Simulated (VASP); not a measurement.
# CrO2: cell size against the level of theory, part 4 of 9

Which functional gives the lattice of CrO2 as experiment finds it, and is a dearer one worth its cost? The start is a cell from a database of measured crystal structures.

VASP 6.6.1, plane waves and PAW; the level of theory is named at each step.

So far. Step 3 (Magnetic order: antiferromagnetic within the cell): The energy lies +57.4 meV an atom from the first pattern. The run ends antiferromagnetic with a largest moment of 2.01 μB, and the mesh shows a gap of 0.10 eV. Step 4 (Magnetic order: antiferromagnetic, q = (0, 0, 1/2)): The energy lies +42.6 meV an atom from the first pattern. The run ends antiferromagnetic with a largest moment of 2.07 μB, and the mesh shows a gap of 0.14 eV.

**5. Magnetic order: antiferromagnetic, q = (1/2, 1/2, 1/2)**

Level of this step: LDA, DFT+U (Cr d 4 eV), spin-polarised from an antiferromagnetic start; plane waves and PAW (Cr_pv, O) (VASP).

Next, a pattern with opposite moments, which needs a doubled cell; q is given in the reciprocal vectors of the primitive cell.

File INCAR:

```
SYSTEM = CrO2
PREC = Accurate
ENCUT = 520
EDIFF = 1E-06
NELM = 100
ISMEAR = -1
SIGMA = 0.05
LREAL = .FALSE.
ALGO = Normal
GGA = CA
NBANDS = 66
ISPIN = 2
MAGMOM = 3 -3 3 -3 0 0 0 0 0 0 0 0
LDAU = .TRUE.
LDAUTYPE = 2
LDAUL = 2 -1
LDAUU = 4 0
LDAUJ = 0 0
LDAUPRINT = 1
LASPH = .TRUE.
LMAXMIX = 4
LORBIT = 11
LWAVE = .FALSE.
LCHARG = .FALSE.
KPAR = 8
ISIF = 2
```

File POSCAR:

```
CrO2
1.0
    8.8420000000      0.0000000000      0.0000000000
    4.4210000000      4.4210000000      0.0000000000
    4.4210000000      0.0000000000      2.9170000000
Cr O
4 8
Direct
    0.0000000000      0.0000000000      0.0000000000
    0.5000000000      0.0000000000      0.0000000000
    0.7500000000      0.5000000000      0.5000000000
    0.2500000000      0.5000000000      0.5000000000
    0.0000000000      0.3010000000      0.0000000000
    0.5000000000      0.3010000000      0.0000000000
    0.4490000000      0.8010000000      0.5000000000
    0.9490000000      0.8010000000      0.5000000000
    0.0000000000      0.6990000000      0.0000000000
    0.5000000000      0.6990000000      0.0000000000
    0.0510000000      0.1990000000      0.5000000000
    0.5510000000      0.1990000000      0.5000000000
```

File KPOINTS:

```
Automatic mesh
0
Gamma
8 8 8
0 0 0
```

PAW data sets: Cr_pv and O (PBE family, release 64).

Started as:

```console
> mpirun -np 8 vasp_std
```

Output:

```text
[... set-up lines as in an earlier step ...]
 entering main loop
       N       E                     dE             d eps       ncg     rms          rms(c)
DAV:   1     0.132367708109E+04    0.13237E+04   -0.50706E+04 15576   0.165E+03
DAV:   2     0.260054331356E+02   -0.12977E+04   -0.11837E+04 16490   0.511E+02
DAV:   3    -0.121142229177E+03   -0.14715E+03   -0.14154E+03 16916   0.183E+02
DAV:   4    -0.125747528410E+03   -0.46053E+01   -0.45671E+01 17366   0.318E+01
DAV:   5    -0.125863610538E+03   -0.11608E+00   -0.11599E+00 21812   0.456E+00    0.605E+01
DAV:   6    -0.107766047032E+03    0.18098E+02   -0.15925E+02 18784   0.935E+01    0.473E+01
DAV:   7    -0.998462135685E+02    0.79198E+01   -0.58967E+01 16844   0.835E+01    0.254E+01
DAV:   8    -0.980049374764E+02    0.18413E+01   -0.91753E+00 16684   0.188E+01    0.115E+01
DAV:   9    -0.973198309496E+02    0.68511E+00   -0.18988E+00 22184   0.148E+01    0.519E+00
DAV:  10    -0.974004010332E+02   -0.80570E-01   -0.61979E-01 18216   0.616E+00    0.267E+00
DAV:  11    -0.974179930511E+02   -0.17592E-01   -0.60949E-02 18864   0.147E+00    0.155E+00
DAV:  12    -0.974226567224E+02   -0.46637E-02   -0.94492E-03 18648   0.786E-01    0.625E-01
DAV:  13    -0.974245492984E+02   -0.18926E-02   -0.14073E-03 18764   0.261E-01    0.283E-01
DAV:  14    -0.974247341846E+02   -0.18489E-03   -0.55182E-04 18556   0.128E-01    0.166E-01
DAV:  15    -0.974249295060E+02   -0.19532E-03   -0.29851E-04 19492   0.110E-01    0.735E-02
DAV:  16    -0.974249975768E+02   -0.68071E-04   -0.10254E-04 17852   0.850E-02    0.405E-02
DAV:  17    -0.974250046746E+02   -0.70978E-05   -0.37029E-05 18942   0.563E-02    0.187E-02
DAV:  18    -0.974250043081E+02    0.36653E-06   -0.14217E-05 15682   0.207E-02    0.106E-02
DAV:  19    -0.974250041972E+02    0.11095E-06   -0.52149E-07  8464   0.555E-03
   1 F= -.97425004E+02 E0= -.97424628E+02  d E =-.752901E-03  mag=     0.0000
```

Run time: 3.5 min. Hardware: 8 MPI ranks of Intel Xeon 6975P-C (Granite Rapids), shared host; peak memory 5.8 GiB; 22 min of CPU time.

From OUTCAR (step 5):

```text
   k-points           NKPTS =     59   k-points in BZ     NKDIM =     59   number of bands    NBANDS=     66

   ENCUT  =  520.0 eV  38.22 Ry    6.18 a.u.  16.44 11.63  9.85*2*pi/ulx,y,z

   NELECT =      96.0000    total number of electrons

atom =   1  type =  1  l = 2

 onsite density matrix

spin component  1

  0.6063 -0.0000  0.2560  0.0000  0.0000
 -0.0000  0.6678 -0.0000  0.2656 -0.0000
  0.2560 -0.0000  0.7625  0.0000 -0.0000
  0.0000  0.2656  0.0000  0.6678 -0.0000
  0.0000 -0.0000 -0.0000 -0.0000  0.3344

spin component  2

  0.2720  0.0000 -0.1226  0.0000 -0.0000
  0.0000  0.2092  0.0000 -0.1072  0.0000
 -0.1226  0.0000  0.1412 -0.0000 -0.0000
  0.0000 -0.1072 -0.0000  0.2092 -0.0000
 -0.0000  0.0000 -0.0000 -0.0000  0.1440

 occupancies and eigenvectors

  o =  0.0676  v =  0.0000  0.0000  0.0000  0.0000  0.0000 -0.5145 -0.0000 -0.8575  0.0000 -0.0000      0.0000  0.0000  0.0000  0.0000  0.0000  0.0000  0.0000  0.0000  0.0000  0.0000
  o =  0.1020  v =  0.0000  0.0000  0.0000  0.0000  0.0000  0.0000  0.7071  0.0000  0.7071 -0.0000      0.0000  0.0000  0.0000  0.0000  0.0000  0.0000  0.0000  0.0000  0.0000  0.0000
  o =  0.1440  v =  0.0000  0.0000  0.0000  0.0000  0.0000 -0.0000  0.0000 -0.0000  0.0000  1.0000      0.0000  0.0000  0.0000  0.0000  0.0000  0.0000  0.0000  0.0000  0.0000  0.0000
  o =  0.3164  v =  0.0000  0.0000  0.0000  0.0000  0.0000  0.0000  0.7071 -0.0000 -0.7071 -0.0000      0.0000  0.0000  0.0000  0.0000  0.0000  0.0000  0.0000  0.0000  0.0000  0.0000
  o =  0.3344  v = -0.0000  0.0000  0.0000 -0.0000  1.0000  0.0000  0.0000  0.0000  0.0000  0.0000      0.0000  0.0000  0.0000  0.0000  0.0000  0.0000  0.0000  0.0000  0.0000  0.0000
  o =  0.3456  v =  0.0000  0.0000  0.0000  0.0000  0.0000 -0.8575 -0.0000  0.5145 -0.0000 -0.0000      0.0000  0.0000  0.0000  0.0000  0.0000  0.0000  0.0000  0.0000  0.0000  0.0000
  o =  0.4023  v = -0.0000 -0.7071  0.0000  0.7071  0.0000  0.0000  0.0000  0.0000  0.0000  0.0000      0.0000  0.0000  0.0000  0.0000  0.0000  0.0000  0.0000  0.0000  0.0000  0.0000
  o =  0.4168  v =  0.8037 -0.0000 -0.5951  0.0000  0.0000  0.0000  0.0000  0.0000  0.0000  0.0000      0.0000  0.0000  0.0000  0.0000  0.0000  0.0000  0.0000  0.0000  0.0000  0.0000
  o =  0.9334  v = -0.0000  0.7071 -0.0000  0.7071  0.0000  0.0000  0.0000  0.0000  0.0000  0.0000      0.0000  0.0000  0.0000  0.0000  0.0000  0.0000  0.0000  0.0000  0.0000  0.0000
  o =  0.9521  v = -0.5951 -0.0000 -0.8037 -0.0000  0.0000  0.0000  0.0000  0.0000  0.0000  0.0000      0.0000  0.0000  0.0000  0.0000  0.0000  0.0000  0.0000  0.0000  0.0000  0.0000

atom =   2  type =  1  l = 2

 onsite density matrix

spin component  1

  0.2720  0.0000 -0.1226  0.0000 -0.0000
  0.0000  0.2092  0.0000 -0.1072  0.0000
 -0.1226  0.0000  0.1412 -0.0000  0.0000
  0.0000 -0.1072 -0.0000  0.2092 -0.0000
 -0.0000  0.0000  0.0000 -0.0000  0.1440

spin component  2

  0.6063 -0.0000  0.2560  0.0000  0.0000
 -0.0000  0.6678 -0.0000  0.2656 -0.0000
  0.2560 -0.0000  0.7625  0.0000  0.0000
  0.0000  0.2656  0.0000  0.6678 -0.0000
  0.0000 -0.0000  0.0000 -0.0000  0.3344

 occupancies and eigenvectors

  o =  0.0676  v = -0.5145  0.0000 -0.8575  0.0000  0.0000  0.0000  0.0000  0.0000  0.0000  0.0000      0.0000  0.0000  0.0000  0.0000  0.0000  0.0000  0.0000  0.0000  0.0000  0.0000
  o =  0.1020  v =  0.0000 -0.7071 -0.0000 -0.7071  0.0000  0.0000  0.0000  0.0000  0.0000  0.0000      0.0000  0.0000  0.0000  0.0000  0.0000  0.0000  0.0000  0.0000  0.0000  0.0000
  o =  0.1440  v = -0.0000 -0.0000 -0.0000  0.0000 -1.0000  0.0000  0.0000  0.0000  0.0000  0.0000      0.0000  0.0000  0.0000  0.0000  0.0000  0.0000  0.0000  0.0000  0.0000  0.0000
  o =  0.3164  v =  0.0000  0.7071 -0.0000 -0.7071 -0.0000  0.0000  0.0000  0.0000  0.0000  0.0000      0.0000  0.0000  0.0000  0.0000  0.0000  0.0000  0.0000  0.0000  0.0000  0.0000
[...]
o =  0.3164  v =  0.0000  0.7071  0.0000  0.7071 -0.0000  0.0000  0.0000  0.0000  0.0000  0.0000      0.0000  0.0000  0.0000  0.0000  0.0000  0.0000  0.0000  0.0000  0.0000  0.0000
  o =  0.3344  v =  0.0000  0.0000  0.0000  0.0000  0.0000 -0.0000 -0.0000 -0.0000 -0.0000 -1.0000      0.0000  0.0000  0.0000  0.0000  0.0000  0.0000  0.0000  0.0000  0.0000  0.0000
  o =  0.3456  v = -0.8575  0.0000 -0.5145  0.0000  0.0000  0.0000  0.0000  0.0000  0.0000  0.0000      0.0000  0.0000  0.0000  0.0000  0.0000  0.0000  0.0000  0.0000  0.0000  0.0000
  o =  0.4023  v =  0.0000  0.0000  0.0000  0.0000  0.0000 -0.0000  0.7071 -0.0000  0.7071 -0.0000      0.0000  0.0000  0.0000  0.0000  0.0000  0.0000  0.0000  0.0000  0.0000  0.0000
  o =  0.4168  v =  0.0000  0.0000  0.0000  0.0000  0.0000  0.8037  0.0000  0.5951  0.0000 -0.0000      0.0000  0.0000  0.0000  0.0000  0.0000  0.0000  0.0000  0.0000  0.0000  0.0000
  o =  0.9334  v =  0.0000  0.0000  0.0000  0.0000  0.0000  0.0000  0.7071  0.0000 -0.7071 -0.0000      0.0000  0.0000  0.0000  0.0000  0.0000  0.0000  0.0000  0.0000  0.0000  0.0000
  o =  0.9521  v =  0.0000  0.0000  0.0000  0.0000  0.0000  0.5951 -0.0000 -0.8037 -0.0000  0.0000      0.0000  0.0000  0.0000  0.0000  0.0000  0.0000  0.0000  0.0000  0.0000  0.0000

 E-fermi :   4.8484

 spin component 1
 k-point     1 :       0.0000    0.0000    0.0000
  band No.  band energies     occupation
    ...
     44       4.0974      1.00000
     45       4.0974      1.00000
     46       4.2010      1.00000
     47       4.2010      1.00000
     48       4.7022      0.94905
     49       4.9656      0.08759
     50       5.8042      0.00000
     51       6.9507      0.00000
     52       6.9540      0.00000
     53       7.4353      0.00000
    ...

 k-point     2 :       0.1250    0.0000    0.0000
  band No.  band energies     occupation
    ...
     44       3.9210      1.00000
     45       3.9898      1.00000
     46       4.1698      1.00000
     47       4.2083      1.00000
     48       4.6546      0.97970
     49       5.0544      0.01598
     50       5.8372      0.00000
     51       6.9813      0.00000
     52       7.0623      0.00000
     53       7.4698      0.00000
    ...

  Total       -4.4154220     -4.4154220     -2.5635216      0.0000000      0.0000000      0.0000000
  in kB      -62.0405082    -62.0405082    -36.0197017      0.0000000      0.0000000      0.0000000
  external PRESSURE =     -53.3669061 kB  Pullay stress =       0.0000000 kB

 POSITION                                       TOTAL-FORCE (eV/Angst)
 -----------------------------------------------------------------------------------
      0.00000      0.00000      0.00000        -0.000000     -0.000000     -0.003249
      4.42100      0.00000      0.00000        -0.000000     -0.000000     -0.003249
     11.05250      2.21050      1.45850        -0.000000      0.000000     -0.003249
      6.63150      2.21050      1.45850        -0.000000      0.000000     -0.003249
      1.33072      1.33072      0.00000        -0.233782     -0.233782      0.001624
      5.75172      1.33072      0.00000        -0.233782     -0.233782      0.001624
      9.72178      3.54122      1.45850         0.233782     -0.233782      0.001624
     14.14278      3.54122      1.45850         0.233782     -0.233782      0.001624
      3.09028      3.09028      0.00000         0.233782      0.233782      0.001624
      7.51128      3.09028      0.00000         0.233782      0.233782      0.001624
      3.54122      0.87978      1.45850        -0.233782      0.233782      0.001624
      7.96222      0.87978      1.45850        -0.233782      0.233782      0.001624
 -----------------------------------------------------------------------------------
    total drift:                                0.000000     -0.000000      0.000014

  FREE ENERGIE OF THE ION-ELECTRON SYSTEM (eV)
  ---------------------------------------------------
  free  energy   TOTEN  =       -97.4250041972 eV

  energy  without entropy=      -97.4242512962  energy(sigma->0) =      -97.42462775

 magnetization (x)
# of ion       s       p       d       tot
------------------------------------------
    1        0.007   0.017   2.060   2.084
    2       -0.007  -0.017  -2.060  -2.084
    3        0.007   0.017   2.060   2.084
    4       -0.007  -0.017  -2.060  -2.084
    5       -0.002  -0.052   0.000  -0.054
    6        0.002   0.052   0.000   0.054
    7       -0.002  -0.052   0.000  -0.054
    8        0.002   0.052   0.000   0.054
    9       -0.002  -0.052   0.000  -0.054
   10        0.002   0.052   0.000   0.054
   11       -0.002  -0.052   0.000  -0.054
   12        0.002   0.052   0.000   0.054
--------------------------------------------------
tot          0.000   0.000   0.000   0.000

[... 2 parts as in an earlier step ...]

[... 13 further parts left out ...]
```

This step gave:

```
irreducible k-points           : 59
free energy (TOTEN)            : -97.4250 eV
energy at zero smearing        : -97.4246 eV
Fermi energy                   : 4.848 eV
pressure                       : -5.337 GPa
valence top at k               : 0, 0, 0
conduction bottom at k         : 0, 0, 0
least direct gap at k          : 0, 0, 0
gap on the k-mesh              : 0.2634 eV
least direct gap on the k-mesh : 0.2634 eV
```

Force by atom:

| atom | x (eV/Å) | y (eV/Å) | z (eV/Å) | size |
| --- | --- | --- | --- | --- |
| Cr1 | 0.000 | 0.000 | -0.003 | 0.003 |
| Cr2 | 0.000 | 0.000 | -0.003 | 0.003 |
| Cr3 | 0.000 | 0.000 | -0.003 | 0.003 |
| Cr4 | 0.000 | 0.000 | -0.003 | 0.003 |
| O5 | -0.234 | -0.234 | 0.002 | 0.331 |
| O6 | -0.234 | -0.234 | 0.002 | 0.331 |
| O7 | 0.234 | -0.234 | 0.002 | 0.331 |
| O8 | 0.234 | -0.234 | 0.002 | 0.331 |
| O9 | 0.234 | 0.234 | 0.002 | 0.331 |
| O10 | 0.234 | 0.234 | 0.002 | 0.331 |
| O11 | -0.234 | 0.234 | 0.002 | 0.331 |
| O12 | -0.234 | 0.234 | 0.002 | 0.331 |

The energy lies +39.2 meV an atom from the first pattern. The run ends antiferromagnetic with a largest moment of 2.08 μB, and the mesh shows a gap of 0.26 eV.

[end of part 4 of 9]

[Lines on the potential files, build, host, timing and source positions are cut from VASP's logs without a mark.]

[Logs are printed without paths, hosts, clocks, repeated set-up lines and the standing remarks that a program may print on its own settings, such as how far it seeks lower states.]

[Hosts, paths, dates, database ids (printed as entryN), source tags and the programs' standing remarks are cut or masked in the printed files.]

[A measured line is paired with the nearest computed mode of its activity, which favours agreement.]

[In band tables of VASP the shares of atoms and orbitals are scaled to a sum of 1 inside the atoms' spheres.]
